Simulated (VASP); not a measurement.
Output of a VASP run:

OSZICAR:
```
       N       E                     dE             d eps       ncg     rms          rms(c)
DAV:   1     0.176353369382E+03    0.17635E+03   -0.10589E+04  2712   0.147E+03
DAV:   2    -0.953137609876E+01   -0.18588E+03   -0.17992E+03  3077   0.505E+02
DAV:   3    -0.197396026468E+02   -0.10208E+02   -0.98202E+01  3767   0.100E+02
DAV:   4    -0.203479909994E+02   -0.60839E+00   -0.60659E+00  4017   0.249E+01
DAV:   5    -0.203684637223E+02   -0.20473E-01   -0.20280E-01  3996   0.344E+00    0.137E+01
DAV:   6    -0.171441986819E+02    0.32243E+01   -0.14218E+01  4342   0.383E+01    0.478E+00
DAV:   7    -0.170482780214E+02    0.95921E-01   -0.61376E-01  3722   0.920E+00    0.307E+00
DAV:   8    -0.170386360129E+02    0.96420E-02   -0.15627E-01  3653   0.412E+00    0.867E-01
DAV:   9    -0.170350395520E+02    0.35965E-02   -0.36369E-02  3689   0.180E+00    0.459E-01
DAV:  10    -0.170350406781E+02   -0.11261E-05   -0.24511E-03  3836   0.667E-01    0.160E-01
DAV:  11    -0.170349522551E+02    0.88423E-04   -0.61271E-04  3448   0.249E-01    0.367E-02
DAV:  12    -0.170349509139E+02    0.13412E-05   -0.28019E-05  3682   0.707E-02    0.648E-03
DAV:  13    -0.170349508881E+02    0.25832E-07   -0.12701E-06  4250   0.117E-02    0.535E-03
DAV:  14    -0.170349511159E+02   -0.22776E-06   -0.33023E-07  2949   0.864E-03    0.252E-03
DAV:  15    -0.170349511080E+02    0.78737E-08   -0.59892E-08  1697   0.288E-03
   1 F= -.17034951E+02 E0= -.17034721E+02  d E =-.691424E-03
```

**OUTCAR**
```
------------------------ aborting loop because EDIFF is reached ----------------------------------------
  FORCE on cell =-STRESS in cart. coord.  units (eV):
  Direction    XX          YY          ZZ          XY          YZ          ZX
  --------------------------------------------------------------------------------------
  Total        2.9146412      2.9146412      2.9146412      0.0000000      0.0000000     -0.0000000
  in kB      235.0374794    235.0374794    235.0374794      0.0000000      0.0000000     -0.0000000
  external PRESSURE =     235.0374794 kB  Pullay stress =       0.0000000 kB
  volume of cell :       19.87
      direct lattice vectors                 reciprocal lattice vectors
     0.000000000  2.149691748  2.149691748    -0.232591487  0.232591487  0.232591487
     2.149691748  0.000000000  2.149691748     0.232591487 -0.232591487  0.232591487
     2.149691748  2.149691748  0.000000000     0.232591487  0.232591487 -0.232591487
  FREE ENERGIE OF THE ION-ELECTRON SYSTEM (eV)
  ---------------------------------------------------
  free  energy   TOTEN  =       -17.0349511080 eV

  energy  without entropy=      -17.0342596842  energy(sigma->0) =      -17.03472063
```
(Selected blocks of OUTCAR.)

POSCAR:
```
NbN
1
    0.0000000000     2.1496917477     2.1496917477
    2.1496917477     0.0000000000     2.1496917477
    2.1496917477     2.1496917477     0.0000000000
Nb N
1 1
Direct
  0.0000000000   0.0000000000   0.0000000000
  0.5000000000   0.5000000000   0.5000000000
```

Q: Reconstruct the remaining input files.

A: Several could match; the one computed here: the input of the run itself, vdW-DF-cx, plane waves, VASP's PBE PAW potentials (set 64).

### KPOINTS
```
Automatic mesh
0
Gamma
14 14 14
0 0 0
```

INCAR:
```
! general
SYSTEM  =NbN
PREC    =Accurate
ENCUT   =520
LREAL   =.False.
LASPH   =.True.

! electronic loop
EDIFF   =1E-7
NELM    =100
ALGO    =Normal
LMAXMIX =4

! smearing
ISMEAR  =1
SIGMA   =0.1

! functional
GGA     =CX
LUSE_VDW=.True.
AGGAC   =0.0

! ions
ISIF    =2

! output
LWAVE   =.False.
LCHARG  =.False.
```

POTCAR, in this order: Nb_sv N (PBE.64 set). Program: vasp_std.

The compound is NbN in the rock salt structure, the cubic δ form, which competes with hexagonal ones. This cell is one point of a volume scan, at 0.94 of the reference volume. VASP warned that the highest band is occupied, so more bands are needed.
